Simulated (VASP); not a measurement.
A convergence study with VASP on Sn (beta): one setting is varied, all else stays as given below, so the limit is that of these other settings.

```
Sn
1.0
   -2.91500     2.91500     1.59000
    2.91500    -2.91500     1.59000
    2.91500     2.91500    -1.59000
Sn
2
Direct
  0.25000   0.75000   0.50000
  0.00000   0.00000   0.00000
```

Calculation: PBE GGA, VASP's PBE PAW potentials (set 64) (plane waves; VASP 6.6.1). The tightest run used: 550 eV cut-off, 23×23×23 Γ-centred mesh, tetrahedra with Blöchl corrections, potentials Sn_d.

Task: The settings run are 3×3×3 mesh; 4×4×4 mesh; 5×5×5 mesh; 6×6×6 mesh; 7×7×7 mesh; 8×8×8 mesh; 9×9×9 mesh; 10×10×10 mesh; 11×11×11 mesh; 12×12×12 mesh; 13×13×13 mesh; 14×14×14 mesh; 15×15×15 mesh; 16×16×16 mesh; 17×17×17 mesh; 18×18×18 mesh; 19×19×19 mesh; 20×20×20 mesh; 21×21×21 mesh; 22×22×22 mesh; 23×23×23 mesh. From which on does the stress (every component) stay within 0.2 GPa of the tightest run?

Result: From 11×11×11 mesh on: it is off by 0.12 there and by no more than 0.2 in any finer run, while 10×10×10 mesh is off by 0.35.
```csv
setting,E (eV/atom),pressure (GPa),irreducible k-points,difference judged (GPa)
3×3×3 mesh,-3.6915,1.74,6,2.82
4×4×4 mesh,-3.7494,2.79,13,0.59
5×5×5 mesh,-3.8037,2.88,18,2.61
6×6×6 mesh,-3.7993,2.41,30,1.44
7×7×7 mesh,-3.8018,2.56,40,0.25
8×8×8 mesh,-3.7929,2.61,59,0.76
9×9×9 mesh,-3.7915,2.58,75,0.10
10×10×10 mesh,-3.7943,2.54,102,0.35
11×11×11 mesh,-3.7955,2.55,126,0.12
12×12×12 mesh,-3.7942,2.58,163,0.12
13×13×13 mesh,-3.7947,2.61,196,0.13
14×14×14 mesh,-3.7945,2.59,244,0.05
15×15×15 mesh,-3.7942,2.60,288,0.02
16×16×16 mesh,-3.7946,2.59,349,0.06
17×17×17 mesh,-3.7945,2.60,405,0.06
18×18×18 mesh,-3.7942,2.61,480,0.02
19×19×19 mesh,-3.7945,2.60,550,0.02
20×20×20 mesh,-3.7945,2.61,641,0.02
21×21×21 mesh,-3.7943,2.61,726,0.03
22×22×22 mesh,-3.7944,2.61,834,0.00
23×23×23 mesh,-3.7944,2.61,936,0.00
```

Left out are rungs that failed or repeat a setting and relaxations that didn't move; long series are thinned to 24 rows.

The compound is Sn in the beta structure. The cell was not relaxed at this level.
